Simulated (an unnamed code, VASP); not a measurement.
**B3As3H4 (armchair BAs ribbon N=3 H edges): VASP beside the unnamed code**

Aim: how closely do two programs agree when they are given the same cell, functional and k mesh? The cell is taken from a series of runs on this material, whose earlier steps may have relaxed, scaled, displaced or heated it; both programs get it as it stands.

Main program and level: unnamed code; plane waves, with VASP 6.6.1 beside it; PBE, LDA and PBEsol.

## Step 1: Set-up

The cell holds 10 atoms: 3 B, 3 As and 4 H. Cell: a = 12.993 Å, b = 7.000 Å, c = 5.914 Å, α = 90.0°, β = 90.0°, γ = 90.0°. Vacuum lies along a and b. The structure's axis is c.

## Step 2: unnamed code: single point, PBE

The unnamed code runs on its default PAW (the set named soft_2) files.

With cell and atoms fixed, the geometry can't cause a difference; cores, projectors, grids and the points listed under the comparison can.

File input.yaml:

```yaml
crystal:
  lattice:
    - [12.993, 0.0, 0.0]
    - [0.0, 7.0, 0.0]
    - [0.0, 0.0, 5.9140757994]
  atoms:
    - { symbol: B, position: [0.369814341, 0.5, 0.001954429] }
    - { symbol: B, position: [0.630177639, 0.5, 0.001954429] }
    - { symbol: As, position: [0.375766649, 0.5, 0.325962373] }
    - { symbol: As, position: [0.624225331, 0.5, 0.325962373] }
    - { symbol: H, position: [0.275960502, 0.5, 0.454242886] }
    - { symbol: H, position: [0.724031478, 0.5, 0.454242886] }
    - { symbol: B, position: [0.49999599, 0.5, 0.50665711] }
    - { symbol: As, position: [0.49999599, 0.5, 0.840919262] }
    - { symbol: H, position: [0.288748765, 0.5, 0.907147363] }
    - { symbol: H, position: [0.711243215, 0.5, 0.907147363] }
kpoints:
  mp_grid: { grid: [1, 1, 14] }
  band_path: { path: ["Γ", Z], npoints: 50 }
scf:
  occupations: { method: fermi_dirac, width: 0.05 }
hamiltonian:
  xc: pbe
output:
  transmission:
    e_range: [-2, 2]
    de: 0.035
    kmesh: [1, 1]
    reduced_basis: true
    leads: [[0, 0]]
  dos: { e_range: [-5, 4] }
  write_potential: true
  write_density: true
  volumetric_format: npy
  elf: true
```

On the command line:

```bash
dft run input.yaml --threads 8 --pin off --max-ram 16384MiB --backend cpu --events-out ev --progress --plain --runs-dir out
```

Numbers of over 12 decimals in the logs are rounded to 6 here.

What it wrote:

```text
Engine: dft, x86_64-unknown-linux-gnu
Pseudopotentials: kind: paw
Pseudopotential: B, paw, valence charge 3, recommended cutoff 420 eV (normal), B.paw
Pseudopotential: As, paw, valence charge 15, recommended cutoff 420 eV (normal), As.paw
Pseudopotential: H, paw, valence charge 1, recommended cutoff 420 eV (normal), H.paw
Functional definition: PBE
  parameter kappa = 0.804
  parameter beta = 0.066725
  exchange = pbe_x(kappa = kappa, mu = beta*pi^2/3)
  correlation = pbe_c(beta = beta)
Crystal: 10 atoms, lattice volume = 537.891 Å³
Basis set: ecut = 420 eV, 10559 PW (Γ)
Bands: 39, of which v1, the nominal top of the filled ones, is band 29 counted from 1 (28 counted from 0)
Symmetry: 4 space group operations
Space group: Pmm2 (ITA 25), of the structure as read, at distance tolerance 8.1e-5 Å
k-points: 8 of 14 (time reversal used)
Non-local potential: B, projectors of the file, l = 0: 2, l = 1: 2, l = 2: 1
Non-local potential: As, projectors of the file, l = 0: 2, l = 1: 2, l = 2: 3, l = 3: 1
Non-local potential: H, projectors of the file, l = 0: 2, l = 1: 1
PAW form: soft (Blöchl's): semilocal exchange-correlation on the pseudo side does not see the compensation charge
PAW one-centre angular grid: B, 110 points (default); XC on 64 Gauss nodes
PAW one-centre angular grid: As, 590 points (default); XC on 64 Gauss nodes
PAW one-centre angular grid: H, 110 points (default); XC on 64 Gauss nodes
Initial density: superposition of atomic densities (neutral atoms: chi_scale 0, normalization atom), corrected by the library's trained network
Initial wavefunctions: pseudopotential atomic-orbital guess
Functional: x = pbe(κ = 0.804, μ = 0.219515), c = pbe(β = 0.066725)
SCF iter   1: F=—  HF=-15096.688539 eV  |F-HF|=—  |Δ(HF+E_count)|=         —  Δρ=1.42e-3  dr2=2.53e-2  ethr=1.77e-3  ⟨swp⟩=7.5  Hψ=1479  notcnv=0  defer=5
preconditioner: auto → Resta (q_TF=auto, 1.882 Å⁻¹)  ε∞=1.8  [insulator: Δε(μ)=1.395 eV  Ē_g=9.739 eV  σ=0.050 eV  W_gap=1.00  n_scr=60 (ndim 8)  ℏωp=8.5 eV  f_vac=0.676  D(μ)=0.00/eV (n_scr^D=0)  ε∞_Penn≈1.8  vacuum switching on, ρ_ref=6.9e-3 e/Å³]
SCF iter   2: F=—  HF=-15096.700514 eV  |F-HF|=—  |Δ(HF+E_count)|=   1.20e-2  Δρ=7.16e-4  dr2=3.97e-3  ethr=4.37e-5  ⟨swp⟩=3.1  Hψ=513  notcnv=0  defer=34
SCF iter   3: F=—  HF=-15096.704991 eV  |F-HF|=—  |Δ(HF+E_count)|=   4.48e-3  Δρ=2.95e-4  dr2=8.70e-4  ethr=6.85e-6  ⟨swp⟩=2.1  Hψ=465  notcnv=0  defer=34
SCF iter   4: F=—  HF=-15096.705980 eV  |F-HF|=—  |Δ(HF+E_count)|=   9.89e-4  Δρ=9.25e-5  dr2=1.16e-4  ethr=1.50e-6  ⟨swp⟩=2.4  Hψ=409  notcnv=0  defer=34
SCF iter   5: F=—  HF=-15096.705979 eV  |F-HF|=—  |Δ(HF+E_count)|=   2.92e-7  Δρ=3.46e-5  dr2=1.19e-5  ethr=1.99e-7  ⟨swp⟩=2.0  Hψ=362  notcnv=0  defer=34
SCF iter   6: F=—  HF=-15096.705959 eV  |F-HF|=—  |Δ(HF+E_count)|=   2.06e-5  Δρ=1.20e-5  dr2=6.98e-7  ethr=2.06e-8  ⟨swp⟩=2.0  Hψ=388  notcnv=0  defer=34
SCF iter   7: F=-15096.705963 eV  HF=-15096.705963 eV  |F-HF|=1.36e-7  |Δ(HF+E_count)|=   4.20e-6  Δρ=3.51e-6  dr2=7.89e-8  ethr=1.72e-10  ⟨swp⟩=12.1  Hψ=1430  notcnv=0
SCF 1 converged in 7 iterations: F = -15096.705963 eV  dr2 = 7.89e-8
  greatest PAW one-centre occupation: 0.999 electrons in one spin orbital (limit 2), on the As atom at site 2 (counted from 0), in its partial waves of l = 2
NSCF: frozen V_eff on 51 k-points
transmission: 8 of 48 steps passed
transmission: 16 of 48 steps passed
[...]
transmission: 48 of 48 steps passed
WARN: The output density's exchange-correlation potential varies sharply where the density is thin. Do not read a vacuum level from v_tot or v_xc, or from such a field of the output density. On a cell that repeats whose density bears no net charge and no dipole along the vacuum's axis use v_es (v_loc + v_h of the components); under efield.dipole_correction with no amplitude use v_es + v_field, which holds any externa [...]
Second SCF, for the conductance: iteration 1, dr2 7.325e-8 eV
Second SCF, for the conductance: iteration 2, dr2 1.238e-8 eV
Second SCF, for the conductance: iteration 3, dr2 3.645e-9 eV
transmission: 8 of 48 steps passed
transmission: 16 of 48 steps passed
[...]
transmission: 48 of 48 steps passed
SCF converged after 7 iterations
Free energy (F): -15096.705963 eV
Harris-Foulkes:  -15096.705963 eV  (|F-HF|=1.36e-7)
Internal energy: -15096.705963 eV  (E = F + TS)
E sigma→0 (E₀):  -15096.705963 eV
Entropy (-TS):   -0.000000 eV (-0.000 meV/atom)
Fermi energy:    -1.685778 eV
--- Per-component energies (eV) ---
  E_band       = -1350.616297
  E_kinetic    = 500.691339
  E_local      = -16154.554128  (includes V_loc(G=0)·N_el)
  E_nonlocal   = -1965.935804
  E_hartree    = 7990.152850
  E_xc         = -363.530432
  E_vxc        = -389.834978  (∫ρ·V_xc dr)
  E_paw        = -5747.768176  (= ΣΔE_a)
  E_vpaw       = 678.714790  (= ΣTr[D̂ρ^β])
  E_aug_tail   = -0.004955  (compensation charges beyond the density's cutoff)
  E_ewald      = 644.243344
  E_smearing   = -0.000000  (= −TS)
  E_closure    = -0.000000  (closes the sum)
  Σ components = -15096.705963   (vs F -15096.705963, Δ=0.00e0)
--- Band table (eV; the first three rows and the last of 8) ---
  k-point 0: bands = [... 25 lower, -4.8822, -4.7154, -3.3040, -2.3719, -1.0012, 0.3573, 0.9066, 1.5023, ... 6 higher]
  k-point 1: bands = [... 25 lower, -4.9043, -4.7364, -3.2982, -2.4913, -0.8712, 0.3279, 0.8956, 1.5173, ... 6 higher]
  k-point 2: bands = [... 25 lower, -4.9671, -4.8086, -3.2814, -2.7636, -0.5679, 0.2476, 0.8576, 1.5599, ... 6 higher]
  k-point 7: bands = [... 25 lower, -5.3811, -4.4683, -4.1405, -3.1751, -0.1780, 0.8465, 1.0363, 1.1517, ... 6 higher]
--- Transmission ---
  basis      : 793 plane waves across, 8 finite elements along
  points     : 1, standing for a mesh of 1 x 1
  filling    : by a second SCF (3 iterations) under fermi_dirac of width 0.025852 eV on a mesh of 1 x 1 x 27, whose Fermi level is -1.686074 eV
  energies   : 115 from -2.000000 to 1.990000 eV about the Fermi level, 0.035000 eV apart; the leads are filled to 0.000000 eV, and channels, transmission and decay are at -0.005000 eV
  crystal 0  : As3H4B3, at the sites [0, 0], period 5.9141 Å: whole cells are its period
    offset         : up to 0.0000 Å between an atom of the period and one for which it stands
    filled         : 0.2 meV over the level at which it is neutral
    channels       : 0.000000e0 a spin
    conductance    : 5.2375e2 S/m² at 300 K; may be off by some 0.4 % by where its bands' edges are placed, 0.0 % from the distance to neutral
    slowest decay  : 0.1195 /Å at (0.0000, 0.0000)
```

Elapsed: 32 s, on 8 threads of AMD EPYC 9R45 (Zen 5), shared host; peak memory 1.8 GiB.

The column dr2 measures how far the density is from self-consistency, as an energy; F and HF (Harris–Foulkes) agree once it is small.

## Step 3: VASP: single point, PBE

The same cell, functional, mesh and smearing now go to VASP, with its own data sets.

Lines of VASP's logs that name or quote its potential files are left out.

File INCAR:

```
SYSTEM = B3As3H4
PREC = Accurate
ENCUT = 420
EDIFF = 1E-06
NELM = 120
ISMEAR = -1
SIGMA = 0.05
LREAL = .FALSE.
ALGO = Normal
GGA = PE
NBANDS = 24
LORBIT = 11
LWAVE = .FALSE.
LCHARG = .FALSE.
ISIF = 2
LASPH = .TRUE.
GGA_COMPAT = .FALSE.
EFERMI = MIDGAP
KPAR = 2
```

File POSCAR:

```
B3As3H4
1.0
   12.9930000000      0.0000000000      0.0000000000
    0.0000000000      7.0000000000      0.0000000000
    0.0000000000      0.0000000000      5.9140757994
B As H
3 3 4
Direct
    0.3698143410      0.5000000000      0.0019544290
    0.6301776390      0.5000000000      0.0019544290
    0.4999959900      0.5000000000      0.5066571100
    0.3757666490      0.5000000000      0.3259623730
    0.6242253310      0.5000000000      0.3259623730
    0.4999959900      0.5000000000      0.8409192620
    0.2759605020      0.5000000000      0.4542428860
    0.7240314780      0.5000000000      0.4542428860
    0.2887487650      0.5000000000      0.9071473630
    0.7112432150      0.5000000000      0.9071473630
```

File KPOINTS:

```
Automatic mesh
0
Gamma
1 1 14
0 0 0
```

Potentials, in the order of the species: B, As and H (PBE family, release 64).

On the command line:

```bash
mpirun -np 2 vasp_std
```

What it wrote:

```text
[banner, memory and clock lines left out]
running    2 mpi-ranks, on    1 nodes
 distrk:  each k-point on    1 cores,    2 groups
 distr:  one band on    1 cores,    1 groups

 POSCAR found type information on POSCAR B AsH
 POSCAR found :  3 types and      10 ions
 LDA part: xc-table for (Slater+PW92), standard interpolation
 POSCAR, INCAR and KPOINTS ok, starting setup
 FFT: planning ... GRIDC
 FFT: planning ... GRID_SOFT
 FFT: planning ... GRID
 WAVECAR not read
 entering main loop
       N       E                     dE             d eps       ncg     rms          rms(c)
DAV:   1     0.148016257685E+03    0.14802E+03   -0.77266E+03   384   0.679E+02
DAV:   2    -0.249802898084E+02   -0.17300E+03   -0.16648E+03   568   0.143E+02
DAV:   3    -0.478153576010E+02   -0.22835E+02   -0.22711E+02   480   0.605E+01
DAV:   4    -0.484056884075E+02   -0.59033E+00   -0.58917E+00   520   0.113E+01
DAV:   5    -0.484167050672E+02   -0.11017E-01   -0.11015E-01   544   0.135E+00    0.105E+01
DAV:   6    -0.453309172572E+02    0.30858E+01   -0.10256E+01   472   0.111E+01    0.555E+00
DAV:   7    -0.448228765921E+02    0.50804E+00   -0.11855E+00   512   0.496E+00    0.241E+00
DAV:   8    -0.446478161957E+02    0.17506E+00   -0.32266E-01   464   0.214E+00    0.472E-01
DAV:   9    -0.446347913146E+02    0.13025E-01   -0.18197E-02   520   0.536E-01    0.266E-01
DAV:  10    -0.446286030059E+02    0.61883E-02   -0.78746E-03   528   0.397E-01    0.112E-01
DAV:  11    -0.446295026400E+02   -0.89963E-03   -0.11334E-03   448   0.152E-01    0.815E-02
DAV:  12    -0.446311791740E+02   -0.16765E-02   -0.22297E-03   392   0.192E-01    0.425E-02
DAV:  13    -0.446318559341E+02   -0.67676E-03   -0.15397E-04   560   0.596E-02    0.326E-02
DAV:  14    -0.446344993174E+02   -0.26434E-02   -0.23975E-04   480   0.754E-02    0.125E-02
DAV:  15    -0.446352805222E+02   -0.78120E-03   -0.53530E-05   504   0.360E-02    0.109E-02
DAV:  16    -0.446356963656E+02   -0.41584E-03   -0.56023E-05   432   0.311E-02    0.401E-03
DAV:  17    -0.446357506479E+02   -0.54282E-04   -0.60830E-06   512   0.103E-02    0.285E-03
DAV:  18    -0.446357845484E+02   -0.33901E-04   -0.49375E-06   424   0.821E-03    0.767E-04
DAV:  19    -0.446357884176E+02   -0.38692E-05   -0.28968E-07   432   0.234E-03    0.717E-04
DAV:  20    -0.446357924487E+02   -0.40310E-05   -0.36704E-07   336   0.211E-03    0.263E-04
DAV:  21    -0.446357933981E+02   -0.94946E-06   -0.46615E-08   344   0.833E-04
   1 F= -.44635793E+02 E0= -.44635793E+02  d E =-.293800E-06
```

From OUTCAR (step 3):

```text
ion  position               nearest neighbor table
   1  0.370  0.500  0.002-   9 1.19   4 1.92   6 1.94
   2  0.630  0.500  0.002-  10 1.19   5 1.92   6 1.94
   3  0.500  0.500  0.507-   5 1.94   4 1.94   6 1.98
   4  0.376  0.500  0.326-   7 1.50   1 1.92   3 1.94
   5  0.624  0.500  0.326-   8 1.50   2 1.92   3 1.94
   6  0.500  0.500  0.841-   1 1.94   2 1.94   3 1.98
   7  0.276  0.500  0.454-   4 1.50
   8  0.724  0.500  0.454-   5 1.50
   9  0.289  0.500  0.907-   1 1.19
  10  0.711  0.500  0.907-   2 1.19

  LATTYP: Found a simple orthorhombic cell.
 ALAT       =     5.9140757994
 B/A-ratio  =     1.1836168892
 C/A-ratio  =     2.1969620344

 Subroutine GETGRP returns: Found  4 space group operations
 (whereof  2 operations were pure point group operations)

The static configuration has the point symmetry C_1h.
 The point group associated with its full space group is C_2v.

 Found      8 irreducible k-points:

   k-points           NKPTS =      8   k-points in BZ     NKDIM =      8   number of bands    NBANDS=     24

   dimension x,y,z NGX =    90 NGY =   48 NGZ =   40
   dimension x,y,z NGXF=   180 NGYF=   96 NGZF=   80

   ENCUT  =  420.0 eV  30.87 Ry    5.56 a.u.  21.71 11.70  9.88*2*pi/ulx,y,z

   NELECT =      28.0000    total number of electrons

 k-points in reciprocal lattice and weights: Automatic mesh
   0.00000000  0.00000000  0.00000000       0.071
   0.00000000  0.00000000  0.07142857       0.143
   0.00000000  0.00000000  0.14285714       0.143
   0.00000000  0.00000000  0.21428571       0.143
   0.00000000  0.00000000  0.28571429       0.143
   0.00000000  0.00000000  0.35714286       0.143
   0.00000000  0.00000000  0.42857143       0.143
   0.00000000  0.00000000  0.50000000       0.071

 average (electrostatic) potential at core
       1 -35.4805       2 -35.4805       3 -36.0453       4 -57.4646       5 -57.4646
       6 -57.2227       7 -41.0013       8 -41.0013       9 -39.3532      10 -39.3532

 E-fermi :  -2.4631

 k-point     1 :       0.0000    0.0000    0.0000
  band No.  band energies     occupation
    ...
     10      -5.9980      2.00000
     11      -5.6553      2.00000
     12      -5.4867      2.00000
     13      -4.0806      2.00000
     14      -3.1465      2.00000
     15      -1.7812      0.00000
     16      -0.4207      0.00000
     17       0.1314      0.00000
     18       0.7206      0.00000
     19       1.2920      0.00000
    ...

 k-point     2 :       0.0000    0.0000    0.0714
  band No.  band energies     occupation
    ...
     10      -5.9794      2.00000
     11      -5.6775      2.00000
     12      -5.5077      2.00000
     13      -4.0747      2.00000
     14      -3.2665      2.00000
     15      -1.6508      0.00000
     16      -0.4502      0.00000
     17       0.1204      0.00000
     18       0.7357      0.00000
     19       1.3082      0.00000
    ...

 k-point     3 :       0.0000    0.0000    0.1429
  band No.  band energies     occupation
    ...
     10      -5.9239      2.00000
     11      -5.7403      2.00000
     12      -5.5797      2.00000
     13      -4.0579      2.00000
     14      -3.5396      2.00000
     15      -1.3468      0.00000
     16      -0.5307      0.00000
     17       0.0827      0.00000
     18       0.7790      0.00000
     19       1.1256      0.00000
    ...

  Total        0.4581658      0.6808537      0.4831530      0.0000000      0.0000000      0.0000000
  in kB        1.3647054      2.0280097      1.4391330      0.0000000      0.0000000      0.0000000
  external PRESSURE =       1.6106160 kB  Pullay stress =       0.0000000 kB

  energy-cutoff  :      420.00
  volume of cell :      537.89
      direct lattice vectors                 reciprocal lattice vectors
    12.993000000  0.000000000  0.000000000     0.076964519  0.000000000  0.000000000
     0.000000000  7.000000000  0.000000000     0.000000000  0.142857143  0.000000000
     0.000000000  0.000000000  5.914075799     0.000000000  0.000000000  0.169088127

 POSITION                                       TOTAL-FORCE (eV/Angst)
 -----------------------------------------------------------------------------------
      4.80500      3.50000      0.01156        -0.044959      0.000000     -0.037859
      8.18790      3.50000      0.01156         0.044959      0.000000     -0.037859
      6.49645      3.50000      2.99641         0.000000      0.000000      0.016025
      4.88234      3.50000      1.92777         0.027777      0.000000     -0.010178
      8.11056      3.50000      1.92777        -0.027777      0.000000     -0.010178
      6.49645      3.50000      4.97326         0.000000      0.000000     -0.001960
      3.58555      3.50000      2.68643        -0.082465      0.000000      0.047561
      9.40734      3.50000      2.68643         0.082465      0.000000      0.047561
      3.75171      3.50000      5.36494        -0.018018      0.000000     -0.006557
      9.24118      3.50000      5.36494         0.018018      0.000000     -0.006557
 -----------------------------------------------------------------------------------
    total drift:                                0.000000     -0.000000      0.000681

  FREE ENERGIE OF THE ION-ELECTRON SYSTEM (eV)
  ---------------------------------------------------
  free  energy   TOTEN  =       -44.6357933981 eV

  energy  without entropy=      -44.6357931043  energy(sigma->0) =      -44.63579325

 total charge
# of ion       s       p       d       tot
------------------------------------------
    1        0.703   1.188   0.000   1.891
    2        0.703   1.188   0.000   1.891
    3        0.681   1.155   0.000   1.836
    4        1.162   1.727   0.068   2.958
    5        1.162   1.727   0.068   2.958
    6        1.163   1.723   0.068   2.954
    7        0.534   0.018   0.000   0.552
    8        0.534   0.018   0.000   0.552
    9        0.608   0.022   0.000   0.630
   10        0.608   0.022   0.000   0.630
--------------------------------------------------
tot          7.859   8.788   0.205  16.852

[... 3 further parts left out ...]
```

## Step 4: Comparison

Known differences besides the potentials themselves: the data sets hold 58 valence electrons in the unnamed code (on its default PAW (the set named soft_2) files) and 28 in VASP. Total energies have different zeros and are not compared.

Compared:

```csv
quantity,unnamed code,VASP,difference
gap on the k mesh (eV),1.371,1.365,+0.005
```

A gap on the mesh is an upper bound, since the band edges may lie between its points.

## Step 5: unnamed code: single point, LDA

A single point takes one fixed geometry, so differences don't come from the geometry; what else differs is listed under the comparison.

The cell is taken from a series of runs on this material, whose earlier steps may have relaxed, scaled, displaced or heated it; both programs get it as it stands.

input.yaml: that of step 2 with these lines changed.

```diff
@@ -17,3 +17,3 @@
 kpoints:
-  mp_grid: { grid: [1, 1, 14] }
+  mp_grid: { grid: [1, 1, 11] }
   band_path: { path: ["Γ", Z], npoints: 50 }
@@ -22,14 +22,2 @@
 hamiltonian:
-  xc: pbe
-output:
-  transmission:
-    e_range: [-2, 2]
-    de: 0.035
-    kmesh: [1, 1]
-    reduced_basis: true
-    leads: [[0, 0]]
-  dos: { e_range: [-5, 4] }
-  write_potential: true
-  write_density: true
-  volumetric_format: npy
-  elf: true
+  xc: lda
```

On the command line:

```bash
dft run input.yaml --threads 8 --pin off --max-ram 16384MiB --backend cpu --events-out ev --progress --plain --runs-dir out
```

What it wrote:

```text
[...]
Crystal: 10 atoms, lattice volume = 537.891 Å³
Basis set: ecut = 420 eV, 10559 PW (Γ)
Bands: 39, of which v1, the nominal top of the filled ones, is band 29 counted from 1 (28 counted from 0)
Symmetry: 4 space group operations
[...]
k-points: 6 of 11 (time reversal used)
[...]
--- Band table (eV; the first three rows and the last of 6) ---
  k-point 0: bands = [... 25 lower, -4.9834, -4.8913, -3.5017, -2.5592, -1.2098, 0.1335, 0.7596, 1.4255, ... 6 higher]
  k-point 1: bands = [... 25 lower, -5.0214, -4.9219, -3.4919, -2.7452, -1.0077, 0.0850, 0.7358, 1.4523, ... 6 higher]
  k-point 2: bands = [... 25 lower, -5.1258, -5.0387, -3.4648, -3.1282, -0.5777, -0.0403, 0.6586, 1.5087, ... 6 higher]
  k-point 5: bands = [... 25 lower, -5.5438, -4.7212, -4.2649, -3.3700, -0.4089, 0.6571, 0.8180, 0.8404, ... 6 higher]
[key lines of the parts left out:]
SCF converged after 8 iterations
Free energy (F): -14828.586522 eV
Fermi energy:    -1.884174 eV
```

The job ended after 2.5 s (8 threads of AMD EPYC 9R45 (Zen 5), shared host; peak memory 1.6 GiB).

(Continued in part 2 of 2.)

[Lines on the potential files, build, host, timing and source positions are cut from VASP's logs without a mark.]

[Logs are printed without paths, hosts, clocks, repeated set-up lines and the standing remarks that a program may print on its own settings, such as how far it seeks lower states.]

[Hosts, paths, dates, database ids (printed as entryN), source tags and the programs' standing remarks are cut or masked in the printed files.]

[VASP runs that did not converge can be left out without a line of their own.]
